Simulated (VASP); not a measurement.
# CaLa2Te4 in VASP: further runs

CaLa2Te4 is run at these levels: PBEsol; tasks: single point.

Everything below comes from runs of VASP 6.6.1. Logs are shortened: lines on timing, memory, paths and dates and some standing lists are left out, and cuts for length are marked.

### 1 The cell of the first run

The typed cell holds 7 atoms: a = 7.810 Å, b = 4.558 Å, c = 7.604 Å, α = 90.01°, β = 108.87°, γ = 90.00°.

### 2 Single point, PBEsol

INCAR reads:

```
PREC = Accurate
ENCUT = 500
EDIFF = 1E-6
ISMEAR = -1
SIGMA = 0.05
LREAL = F
LASPH = T
NELM = 200
ALGO = Normal
ISIF = 2
LWAVE = F
LCHARG = F
GGA = PS
NBANDS = 37
GGA_COMPAT = F
LMAXMIX = 6
```

KPOINTS reads:

```
regular mesh
0
Gamma
  4 4 4
```

POSCAR reads:

```
CaLa2Te4
1.0
    7.8100661320      0.0000212558      0.0044483162
   -0.0000343059      4.5584305144     -0.0004834104
   -2.4637712206     -0.0008468601      7.1932683527
Ca La Te
1 2 4
Direct
    0.5015545890      0.0201105037      0.4983209891
    0.0015828940      0.0201758018     -0.0017037328
    0.5016670214      0.5201658997     -0.0014475491
    0.7561202458      0.5200760615      0.7393542853
    0.2539813637      0.0202898608      0.7493118477
    0.2468303185      0.5202802919      0.2572382394
    0.7491401075      0.0202709580      0.2474207867
```

Potentials or basis: VASP PAW PBE potentials, release 64 (Ca_sv, La, Te).

On the command line:

```
> cat potpaw_PBE.64/Ca_sv/POTCAR potpaw_PBE.64/La/POTCAR potpaw_PBE.64/Te/POTCAR > POTCAR
> mpirun -np 1 vasp_std > vasp.out
```

OUTCAR:

```text
PREC = Accurate
   ENCUT = 500
   EDIFF = 1E-6
   ISMEAR = -1
   LREAL = F
   LASPH = T
   NELM = 200
   ISIF = 2
   GGA = PS

 ion  position               nearest neighbor table
   1  0.502  0.020  0.498-   7 3.12   5 3.13   4 3.19   6 3.19   4 3.19   6 3.19
   2  0.002  0.020  0.998-   5 3.14   7 3.15   6 3.21   6 3.21   4 3.21   4 3.21
   3  0.502  0.520  0.999-   7 3.19   7 3.19   5 3.19   5 3.19   6 3.22   4 3.22
   4  0.756  0.520  0.739-   1 3.19   1 3.19   2 3.21   2 3.21   3 3.22
   5  0.254  0.020  0.749-   1 3.13   2 3.14   3 3.19   3 3.19
   6  0.247  0.520  0.257-   1 3.19   1 3.19   2 3.21   2 3.21   3 3.22
   7  0.749  0.020  0.247-   1 3.12   2 3.15   3 3.19   3 3.19

  LATTYP: Found a triclinic cell.
 ALAT       =     9.0430519263
 B/A-ratio  =     1.6585883431
 C/A-ratio  =     0.5040809870
 COS(alpha) =     0.0001111518
 COS(beta)  =     0.5040851883
 COS(gamma) =     0.7578606096

  Lattice vectors:

 A1 = (   7.8101004379,  -4.5584092586,   0.0049317266)
 A2 = (  13.1563610434,  -0.0008043485,   7.2021649851)
 A3 = (   0.0000343059,  -4.5584305144,   0.0004834104)

Analysis of symmetry for initial positions (statically):
=====================================================================
 Subroutine PRICEL returns:
 Original cell was already a primitive cell.

 Routine SETGRP: Setting up the symmetry group for a
 triclinic supercell.

 Subroutine GETGRP returns: Found  1 space group operations
 (whereof  1 operations were pure point group operations)
 out of a pool of  2 trial point group operations.

The static configuration has the point symmetry C_1 .

Analysis of symmetry for dynamics (positions and initial velocities):
=====================================================================
 Subroutine PRICEL returns:
 Original cell was already a primitive cell.

 Routine SETGRP: Setting up the symmetry group for a
 triclinic supercell.

 Subroutine GETGRP returns: Found  1 space group operations
 (whereof  1 operations were pure point group operations)
 out of a pool of  2 trial point group operations.

The dynamic configuration has the point symmetry C_1 .

 Subroutine INISYM returns: Found  1 space group operations
 (whereof  1 operations are pure point group operations),
 and found     1 'primitive' translations

----------------------------------------------------------------------------------------

                                     Primitive cell

  volume of cell :     256.1421

  direct lattice vectors                    reciprocal lattice vectors
     7.810066132  0.000021256  0.004448316     0.128014916  0.000005613  0.043846476
    -0.000034306  4.558430514 -0.000483410    -0.000000612  0.219373754  0.000025617
    -2.463771221 -0.000846860  7.193268353    -0.000079164  0.000014739  0.138991752

  length of vectors
     7.810067399  4.558430540  7.603504385     0.135315676  0.219373755  0.138991775

  position of ions in fractional coordinates (direct lattice)
     0.501554589  0.020110504  0.498320989
     0.001582894  0.020175802  0.998296267
     0.501667021  0.520165900  0.998552451
     0.756120246  0.520076061  0.739354285
     0.253981364  0.020289861  0.749311848
     0.246830319  0.520280292  0.257238239
     0.749140107  0.020270958  0.247420787

  ion indices of the primitive-cell ions
   primitive index   ion index
                 1           1
                 2           2
                 3           3
                 4           4
                 5           5
                 6           6
                 7           7

----------------------------------------------------------------------------------------

 KPOINTS: regular mesh

Automatic generation of k-mesh.
 Grid dimensions read from file:
 generate k-points for:    4    4    4

 Generating k-lattice:

  Cartesian coordinates                     Fractional coordinates (reciprocal lattice)
     0.032003729  0.000001403  0.010961619     0.250000000 -0.000000000  0.000000000
    -0.000000153  0.054843438  0.000006404    -0.000000000  0.250000000  0.000000000
    -0.000019791  0.000003685  0.034747938     0.000000000  0.000000000  0.250000000

  Length of vectors
     0.033828919  0.054843439  0.034747944

  Shift w.r.t. Gamma in fractional coordinates (k-lattice)
     0.000000000  0.000000000  0.000000000

 Subroutine IBZKPT returns following result:
 ===========================================

 Found     36 irreducible k-points:

 Following reciprocal coordinates:
            Coordinates               Weight
  0.000000  0.000000  0.000000      1.000000
  0.250000  0.000000  0.000000      2.000000
  0.500000  0.000000  0.000000      1.000000
  0.000000  0.250000  0.000000      2.000000
  0.250000  0.250000 -0.000000      2.000000
  0.500000  0.250000 -0.000000      2.000000
[... 16 lines left out ...]
  0.000000 -0.250000  0.250000      2.000000
  0.250000 -0.250000  0.250000      2.000000
 [... further k-points ...]
   k-points           NKPTS =     36   k-points in BZ     NKDIM =     36   number of bands    NBANDS=     37
   number of dos      NEDOS =    301   number of ions     NIONS =      7
   total plane-waves  NPLWV = 120960
   dimension x,y,z NGX =    60 NGY =   36 NGZ =   56
   dimension x,y,z NGXF=   120 NGYF=   72 NGZF=  112
   ions per type =               1   2   4
   NGX,Y,Z   is equivalent  to a cutoff of  12.77, 13.13, 12.24 a.u.
   NGXF,Y,Z  is equivalent  to a cutoff of  25.54, 26.26, 24.49 a.u.
 SYSTEM =  unknown system
   PREC   = accura    normal or accurate (medium, high low for compatibility)
   ISTART =      0    job   : 0-new  1-cont  2-samecut
   ICHARG =      2    charge: 1-file 2-atom 10-const
   ISPIN  =      1    spin polarized calculation?
   LNONCOLLINEAR =      F non collinear calculations
   LSORBIT =      F    spin-orbit coupling
   LASPH  =      T    aspherical Exc in radial PAW
   ENCUT  =  500.0 eV  36.75 Ry    6.06 a.u.  14.24  8.31 13.86*2*pi/ulx,y,z
   NELM   =    200;   NELMIN=  2; NELMDL= -5     # of ELM steps
   EDIFF  = 0.1E-05   stopping-criterion for ELM
   LREAL  =      F    real-space projection
   EDIFFG = 0.1E-04   stopping-criterion for IOM
   NSW    =      0    number of steps for IOM
   IBRION =     -1    ionic relax: 0-MD 1-quasi-New 2-CG
   NFREE  =      0    steps in history (QN), initial steepest desc. (CG)
   ISIF   =      2    stress and relaxation
   ISYM   =      2    0-nonsym 1-usesym 2-fastsym
   POTIM  = 0.5000    time-step for ionic-motion
   TEBEG  =    0.0;   TEEND  =   0.0 temperature during run
   PSTRESS=    0.0 pullay stress
   NELECT =      56.0000    total number of electrons
   NUPDOWN=      -1.0000    fix difference up-down
   EMIN   =  10.00;   EMAX   =-10.00  energy-range for DOS
   EFERMI =   0.00;   METHOD = LEGACY
   ISMEAR =    -1;   SIGMA  =   0.05  broadening in eV -4-tet -1-fermi 0-gaus
   EFERMI_NEDOS =   21; number of points for ismear=-14 and -15
   IALGO  =     38    algorithm
   IMIX   =      4    mixing-type and parameters
     AMIX     =   0.40;   BMIX     =  1.00
     AMIX_MAG =   1.60;   BMIX_MAG =  1.00
  volume/ion in A,a.u.               =      36.59       246.93
  Fermi-wavevector in a.u.,A,eV,Ry     =   0.986228  1.863700 13.233638  0.972645
  Thomas-Fermi vector in A             =   2.117593
   LORBIT       =      0    0 simple, 1 ext, 2 COOP (PROOUT), +10 PAW based schemes
   GGA     = PS    functional components
   LHFCALC =     F    Hartree Fock is set to
   AEXX    =    0.0000 exact exchange contribution
   IVDW    =     0    specifies the selected vdW correction
   LEPSILON=     F    determine dielectric tensor
   LRPA    =     F    only Hartree local field effects (RPA)
 non-spin polarized calculation
  energy-cutoff  :      500.00
  volume of cell :      256.14
 maximum number of plane-waves:      6525
 NGX is ok and might be reduce to    60
   NGX = 29   NGY = 17   NGZ = 27

 number of electron      56.0000003 magnetization

 Free energy of the ion-electron system (eV)
  ---------------------------------------------------
  ext. energy  EPLUGINS =         0.00000000
  ---------------------------------------------------
  free energy    TOTEN  =       -37.47149544 eV

  energy without entropy =      -37.47145059  energy(sigma->0) =      -37.47147302

 E-fermi :   4.8858     XC(G=0):  -8.8606

 val. band max:        4.5314083370   @ k =   0.0000   0.0000   0.0000
 cond. band min:       5.2320937640   @ k =   0.0000   0.0000   0.0000
 fundamental gap:      0.7006854270
 Fermi energy:         4.8857795737

 k-point     1 :       0.0000    0.0000    0.0000
  band No.  band energies     occupation
      1     -35.9609      2.00000
      2     -27.9153      2.00000
      3     -27.5393      2.00000
      4     -17.0805      2.00000
      5     -17.0672      2.00000
      6     -17.0412      2.00000
[... 29 lines left out ...]
     36       7.0047      0.00000
     37       7.0779      0.00000

 k-point     2 :       0.2500    0.0000    0.0000
  band No.  band energies     occupation
      1     -35.9609      2.00000
      2     -27.9152      2.00000
      3     -27.5394      2.00000
      4     -17.0804      2.00000
      5     -17.0671      2.00000
      6     -17.0412      2.00000
[... 29 lines left out ...]
     36       6.9951      0.00000
     37       7.0095      0.00000

 k-point     3 :       0.5000    0.0000    0.0000
  band No.  band energies     occupation
      1     -35.9609      2.00000
      2     -27.9151      2.00000
      3     -27.5395      2.00000
      4     -17.0803      2.00000
      5     -17.0671      2.00000
      6     -17.0412      2.00000
[... 29 lines left out ...]
     36       6.9793      0.00000
     37       7.0100      0.00000

 k-point     4 :       0.0000    0.2500    0.0000
  band No.  band energies     occupation
      1     -35.9605      2.00000
      2     -27.9116      2.00000
      3     -27.5356      2.00000
      4     -17.0784      2.00000
      5     -17.0776      2.00000
      6     -17.0403      2.00000
[... 29 lines left out ...]
     36       6.9803      0.00000
     37       7.0390      0.00000
[... 683 lines left out ...]
      1     -35.9602      2.00000
      2     -27.9079      2.00000
      3     -27.5319      2.00000
      4     -17.0897      2.00000
      5     -17.0746      2.00000
      6     -17.0396      2.00000
[... 29 lines left out ...]
     36       6.9852      0.00000
     37       7.0245      0.00000

 k-point    23 :       0.0000   -0.2500    0.2500
  band No.  band energies     occupation
      1     -35.9605      2.00000
      2     -27.9116      2.00000
      3     -27.5356      2.00000
      4     -17.0785      2.00000
      5     -17.0775      2.00000
      6     -17.0403      2.00000
[... 29 lines left out ...]
     36       6.9928      0.00000
     37       7.0539      0.00000

 k-point    24 :       0.2500   -0.2500    0.2500
  band No.  band energies     occupation
      1     -35.9605      2.00000
      2     -27.9115      2.00000
      3     -27.5357      2.00000
      4     -17.0785      2.00000
      5     -17.0774      2.00000
      6     -17.0403      2.00000
[... 29 lines left out ...]
     36       7.0176      0.00000
     37       7.0563      0.00000

 [... further k-points ...]
[... 5 lines left out ...]
  --------------------------------------------------------------------------------------
  -------------------------------------------------------------------------------------
  Total        0.0296983      0.0494264      0.0897560      0.0050346      0.0094597      0.0159505
  in kB        0.1857638      0.3091638      0.5614269      0.0314915      0.0591707      0.0997708
  external PRESSURE =       0.3521181 kB  Pullay stress =       0.0000000 kB

 VOLUME and BASIS-vectors are now :
 -----------------------------------------------------------------------------
  energy-cutoff  :      500.00
  volume of cell :      256.14
      direct lattice vectors                 reciprocal lattice vectors
     7.810066132  0.000021256  0.004448316     0.128014916  0.000005613  0.043846476
    -0.000034306  4.558430514 -0.000483410    -0.000000612  0.219373754  0.000025617
    -2.463771221 -0.000846860  7.193268353    -0.000079164  0.000014739  0.138991752

 POSITION                                       TOTAL-FORCE (eV/Angst)
 -----------------------------------------------------------------------------------
      2.68942      0.09126      3.58678        -0.002240      0.000941      0.001936
     -2.44721      0.09112      7.18101        -0.001160      0.000089     -0.001797
      1.45783      2.37031      7.18484        -0.002626      0.001705     -0.007848
      4.08373      2.37012      5.32149         0.006734      0.001110      0.007526
      0.13748      0.09186      5.39112        -0.004303     -0.002419      0.001647
      1.29397      2.37145      1.85123        -0.005857     -0.001585     -0.003603
      5.24124      0.09221      1.78309         0.009453      0.000160      0.002138
 -----------------------------------------------------------------------------------
    total drift:                               -0.000304     -0.000094      0.000423

  FREE ENERGIE OF THE ION-ELECTRON SYSTEM (eV)
  ---------------------------------------------------
  free  energy   TOTEN  =       -37.4714954440 eV

  energy  without entropy=      -37.4714505918  energy(sigma->0) =      -37.47147302
```

Wall time 15 min (1 thread of AMD EPYC 7R13, shared host); peak memory 0.52 GiB.

What came out:

```yaml
Free_energy: -37.4715 eV
Pressure: 0.0 GPa
Largest_force: 0.010 eV/Å
Band_gap_on_the_k_mesh: 0.70 eV
```

Forces on the atoms (eV/Å):
```
Ca  -0.002  0.001  0.002
La  -0.001  0.000 -0.002
La  -0.003  0.002 -0.008
Te   0.007  0.001  0.008
Te  -0.004 -0.002  0.002
Te  -0.006 -0.002 -0.004
Te   0.009  0.000  0.002
```

Levels at points of the mesh, in eV from the valence-band top:
```
           k point  band 26  band 27  band 28  band 29  band 30  band 31
(0.00, 0.00, 0.00)    -0.18    -0.08     0.00     0.70     2.03     2.18
(0.50, 0.00, 0.00)    -0.93    -0.34    -0.15     1.54     1.82     2.02
(0.00, 0.50, 0.00)    -1.38    -1.33    -0.85     2.13     2.14     2.24
(0.50, 0.50, 0.00)    -1.15    -0.66    -0.49     1.66     1.72     2.24
(0.00, 0.00, 0.50)    -1.19    -0.31    -0.25     1.57     2.00     2.23
(0.50, 0.00, 0.50)    -0.89    -0.50    -0.39     0.90     1.85     2.26
(0.00, 0.50, 0.50)    -1.02    -0.73    -0.34     1.64     1.67     2.00
(0.50, 0.50, 0.50)    -0.85    -0.70    -0.67     0.78     0.86     2.20
```

Caveat: the PAW data sets were made with another functional, which shifts forces and pressure a little; spin-orbit coupling is left out, which moves the levels of the heavy elements.

### 3 Single point, PBEsol

INCAR reads:

```
SYSTEM = CaLa2Te4
ALGO = Normal
EDIFF = 1E-6
ENCUT = 500
GGA = PS
GGA_COMPAT = .FALSE.
ISIF = 2
ISMEAR = -1
LASPH = .TRUE.
LCHARG = .TRUE.
LELF = .TRUE.
LMAXMIX = 6
LREAL = .FALSE.
LVHAR = .TRUE.
LWAVE = .FALSE.
NBANDS = 37
NELM = 200
PREC = Accurate
SIGMA = 0.03
```

KPOINTS reads:

```
k-points
0
G
  4 6 4
  0 0 0
```

POSCAR reads:

```
CaLa2Te4
1.0
    7.8086387908      0.0000000000      0.0079921613
    0.0000000000      4.5493277939      0.0000000000
   -2.4600833098      0.0000000000      7.2052525765
Ca La Te
1 2 4
Direct
    0.5000000000      0.0000000000      0.5000000000
    0.0000000000      0.0000000000      0.0000000000
    0.5000000000      0.5000000000      0.0000000000
    0.7547489494      0.5000000000      0.7412262773
    0.2524838935      0.0000000000      0.7512241574
    0.2452510506      0.5000000000      0.2587737227
    0.7475161065      0.0000000000      0.2487758426
```

Potentials or basis: VASP PAW PBE potentials, release 64 (Ca_sv, La, Te).

On the command line:

```
> cat potpaw_PBE.64/Ca_sv/POTCAR potpaw_PBE.64/La/POTCAR potpaw_PBE.64/Te/POTCAR > POTCAR
> mpirun -np 1 vasp_std > vasp.out
```

Run time: 20 min. Hardware: 1 thread of AMD EPYC 7R13, shared host; peak memory 0.57 GiB.

The run converged. Its results:

```yaml
Free_energy: -37.4846 eV
Pressure: 0.1 GPa
Largest_force: 0.010 eV/Å
Band_gap_on_the_k_mesh: 0.71 eV
```

Forces in eV/Å, atoms in the order of the input:
```
Ca   0.000  0.000  0.000
La   0.000  0.000  0.000
La   0.000  0.000  0.000
Te   0.006  0.000  0.000
Te  -0.003  0.000 -0.009
Te  -0.006  0.000  0.000
Te   0.003  0.000  0.009
```

Levels at points of the mesh, in eV from the valence-band top:
```csv
k point,band 24,band 25,band 26,band 27,band 28,band 29,band 30,band 31,band 32,band 33
"(0.00, 0.00, 0.00)",-1.07,-1.01,-0.17,-0.07,0.00,0.71,2.05,2.18,2.29,2.36
"(0.50, 0.00, 0.00)",-1.41,-1.17,-0.93,-0.32,-0.15,1.55,1.82,2.03,2.21,2.38
"(0.00, 0.50, 0.00)",-1.60,-1.48,-1.37,-1.32,-0.85,2.14,2.15,2.25,2.28,2.35
"(0.50, 0.50, 0.00)",-1.49,-1.46,-1.14,-0.65,-0.49,1.66,1.72,2.25,2.31,2.31
"(0.00, 0.00, 0.50)",-1.34,-1.20,-1.18,-0.29,-0.24,1.57,2.01,2.25,2.25,2.37
"(0.50, 0.00, 0.50)",-1.24,-1.03,-0.89,-0.48,-0.38,0.91,1.86,2.27,2.29,2.41
"(0.00, 0.50, 0.50)",-1.53,-1.32,-1.02,-0.72,-0.34,1.65,1.68,2.02,2.07,2.26
"(0.50, 0.50, 0.50)",-1.02,-0.89,-0.84,-0.69,-0.67,0.79,0.87,2.21,2.32,2.38
```

Caveat: the PAW data sets were made with another functional, which shifts forces and pressure a little; spin-orbit coupling is left out, which moves the levels of the heavy elements.
